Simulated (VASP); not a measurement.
Level of theory: PBE GGA with D3 dispersion (Becke-Johnson damping), VASP's PBE PAW potentials (set 64) (plane waves; VASP 6.6.1).

VASP ran on this input.

POSCAR:
```
WS2 slab of WS2/Au
36.307840
  0.2295404243   0.0000000000   0.0000000000
 -0.1147701984   0.1987878376   0.0000000000
  0.0000000000   0.0000000000   0.5000000000
W S
7 14
Cartesian
  0.0491871853   0.0094660780   0.2500000000
  0.0327914630   0.0946607804   0.2500000000
  0.0163958554   0.1798556815   0.2500000000
  0.1147703315   0.0662625463   0.2500000000
  0.0983744945   0.1514574474   0.2500000000
  0.1967489706   0.0378643121   0.2500000000
 -0.0491872908   0.1230592133   0.2500000000
  0.0163957315   0.0473303902   0.2934330000
  0.0163957315   0.0473303902   0.2065670000
 -0.0000001056   0.1325252913   0.2934330000
 -0.0000001056   0.1325252913   0.2065670000
  0.0983743705   0.0189321561   0.2934330000
  0.0983743705   0.0189321561   0.2065670000
  0.0819787630   0.1041270572   0.2934330000
  0.0819787630   0.1041270572   0.2065670000
  0.0655830407   0.1893217595   0.2934330000
  0.0655830407   0.1893217595   0.2065670000
  0.1639575168   0.0757286243   0.2934330000
  0.1639575168   0.0757286243   0.2065670000
 -0.0819787446   0.1609235254   0.2934330000
 -0.0819787446   0.1609235254   0.2065670000
```

### INCAR
```
SYSTEM = WS2 slab of WS2/Au
PREC = Normal
ENCUT = 350
EDIFF = 1E-6
NELM = 100
ALGO = Normal
LREAL = Auto
LASPH = .TRUE.
ISMEAR = 0
SIGMA = 0.05
GGA = PE
IVDW = 12
LMAXMIX = 6
LWAVE = .FALSE.
LCHARG = .FALSE.
NELMIN = 4
LDIPOL = .TRUE.
IDIPOL = 3
DIPOL = 0.5 0.5 0.5
SYMPREC = 1E-4
LVHAR = .TRUE.
LORBIT = 11
```

KPOINTS:
```
Automatic mesh
0
Gamma
4 4 1
0 0 0
```

POTCAR, in this order: W S (PBE.64 set). Program: vasp_std. Read from the step before: WAVECAR.

The run wrote:

### OSZICAR
```
       N       E                     dE             d eps       ncg     rms          rms(c)
DAV:   1    -0.165947579273E+03   -0.16595E+03   -0.13424E-06   536   0.354E-03    0.382E-03
DAV:   2    -0.165947579008E+03    0.26502E-06   -0.59890E-07   456   0.361E-03    0.216E-03
DAV:   3    -0.165947579031E+03   -0.23312E-07   -0.16031E-07   432   0.128E-03    0.425E-04
DAV:   4    -0.165947579047E+03   -0.15403E-07   -0.41135E-08   432   0.734E-04
   1 F= -.17250934E+03 E0= -.17250934E+03  d E =-.111892E-10
```

**OUTCAR**
```
------------------------ aborting loop because EDIFF is reached ----------------------------------------
 Edisp (eV)   -6.56177
  FORCE on cell =-STRESS in cart. coord.  units (eV):
  Direction    XX          YY          ZZ          XY          YZ          ZX
  --------------------------------------------------------------------------------------
  Total       0.43934     0.43934    -0.71681     0.00000    -0.00000     0.00000
  in kB       0.64460     0.64460    -1.05170     0.00000    -0.00000     0.00000
  external pressure =        0.08 kB  Pullay stress =        0.00 kB
  volume of cell :     1091.99
      direct lattice vectors                 reciprocal lattice vectors
     8.334117000  0.000000000  0.000000000     0.119988716  0.069275510  0.000000000
    -4.167058000  7.217557000  0.000000000     0.000000000  0.138551036  0.000000000
     0.000000000  0.000000000 18.153920000     0.000000000  0.000000000  0.055084522
 POSITION                                       TOTAL-FORCE (eV/Angst)
 -----------------------------------------------------------------------------------
      1.78588      0.34369      9.07696         0.000000      0.000000     -0.000000
      1.19059      3.43693      9.07696        -0.000000      0.000000     -0.000000
      0.59530      6.53017      9.07696        -0.000000      0.000000     -0.000000
      4.16706      2.40585      9.07696         0.000000      0.000000     -0.000000
      3.57177      5.49909      9.07696        -0.000000      0.000000     -0.000000
      7.14353      1.37477      9.07696        -0.000000      0.000000     -0.000000
     -1.78588      4.46801      9.07696        -0.000000      0.000000     -0.000000
      0.59529      1.71846     10.65392         0.000000     -0.000000     -0.001365
      0.59529      1.71846      7.50000         0.000000     -0.000000      0.001365
     -0.00000      4.81171     10.65392         0.000000     -0.000000     -0.001365
     -0.00000      4.81171      7.50000         0.000000      0.000000      0.001365
      3.57176      0.68739     10.65392        -0.000000     -0.000000     -0.001365
      3.57176      0.68739      7.50000         0.000000      0.000000      0.001365
      2.97647      3.78063     10.65392        -0.000000     -0.000000     -0.001365
      2.97647      3.78063      7.50000         0.000000     -0.000000      0.001365
      2.38118      6.87386     10.65392         0.000000     -0.000000     -0.001365
      2.38118      6.87386      7.50000         0.000000     -0.000000      0.001365
      5.95294      2.74954     10.65392        -0.000000     -0.000000     -0.001365
      5.95294      2.74954      7.50000         0.000000      0.000000      0.001365
     -2.97647      5.84279     10.65392        -0.000000      0.000000     -0.001365
     -2.97647      5.84279      7.50000         0.000000      0.000000      0.001365
 -----------------------------------------------------------------------------------
    total drift:                                0.004538     -0.002362     -0.000000
  FREE ENERGIE OF THE ION-ELECTRON SYSTEM (eV)
  ---------------------------------------------------
  free  energy   TOTEN  =      -172.5093448080 eV

  energy  without entropy=     -172.5093448080  energy(sigma->0) =     -172.50934481

 total charge

# of ion       s       p       d       tot
------------------------------------------
    1        0.568   0.722   4.278   5.569
    2        0.568   0.722   4.278   5.569
    3        0.568   0.722   4.278   5.569
    4        0.568   0.722   4.278   5.569
    5        0.568   0.722   4.278   5.569
    6        0.568   0.722   4.278   5.569
    7        0.568   0.722   4.278   5.569
    8        1.359   2.363   0.000   3.722
    9        1.359   2.363   0.000   3.722
   10        1.359   2.363   0.000   3.722
   11        1.359   2.363   0.000   3.722
   12        1.359   2.363   0.000   3.722
   13        1.359   2.363   0.000   3.722
   14        1.359   2.363   0.000   3.722
   15        1.359   2.363   0.000   3.722
   16        1.359   2.363   0.000   3.722
   17        1.359   2.363   0.000   3.722
   18        1.359   2.363   0.000   3.722
   19        1.359   2.363   0.000   3.722
   20        1.359   2.363   0.000   3.722
   21        1.359   2.363   0.000   3.722
--------------------------------------------------
tot         23.011  38.129  29.949  91.088
```
(Selected blocks of OUTCAR.)

The cell is a thin slab with vacuum, built from WS2 (2H layered).
